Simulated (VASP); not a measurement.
A run of VASP 6.6.1 is set up as follows.

Contents of INCAR:

```
SYSTEM = YbSn3
PREC = Accurate
ENCUT = 520
EDIFF = 1E-6
ISMEAR = 0
SIGMA = 0.05
LREAL = .FALSE.
LASPH = .TRUE.
NELM = 150
ALGO = Normal
ISIF = 2
LWAVE = .FALSE.
LCHARG = .FALSE.
LNONCOLLINEAR = .TRUE.
MAGMOM = 0 0 0 0 0 0 0 0 0 0 0 0
LORBIT = 11
LSORBIT = .TRUE.
GGA_COMPAT = .FALSE.
LORBMOM = .TRUE.
LMAXMIX = 6
GGA = PE
NBANDS = 80
```

File KPOINTS:

```
regular mesh
0
G
  4 4 4
  0 0 0
```

The input POSCAR:

```
YbSn3
1.0
    4.7597829032      0.0000000000      0.0000000000
    0.0000000000      4.7597829032      0.0000000000
    0.0000000000      0.0000000000      4.7597829032
Yb Sn
1 3
Direct
    0.0000000000      0.0000000000      0.0000000000
    0.0000000000      0.5000000000      0.5000000000
    0.5000000000      0.5000000000      0.0000000000
    0.5000000000      0.0000000000      0.5000000000
```

Potentials or basis: VASP PAW PBE potentials, release 64 (Yb, Sn_d).

The run is started by

```bash
$ cat potpaw_PBE.64/Yb/POTCAR potpaw_PBE.64/Sn_d/POTCAR > POTCAR
$ mpirun -np 1 vasp_ncl > vasp.out
```

Task: Predict the net moment.

Result: 0.00 μB per cell.

Task: Predict the pressure.

Result: -1.5 GPa.

Moments on the atoms (μB; x, y, z):
```
Yb  0.00 0.00 0.00
Sn  0.00 0.00 0.00
Sn  0.00 0.00 0.00
Sn  0.00 0.00 0.00
```

 The state reached can hang on the start; a lower one may exist.

The PBE single point with spin-orbit coupling behind this (4 atoms in its input) took 15 min of wall time on one MPI rank of Intel Xeon Platinum 8488C (Sapphire Rapids). The host was shared, so the time is rough.
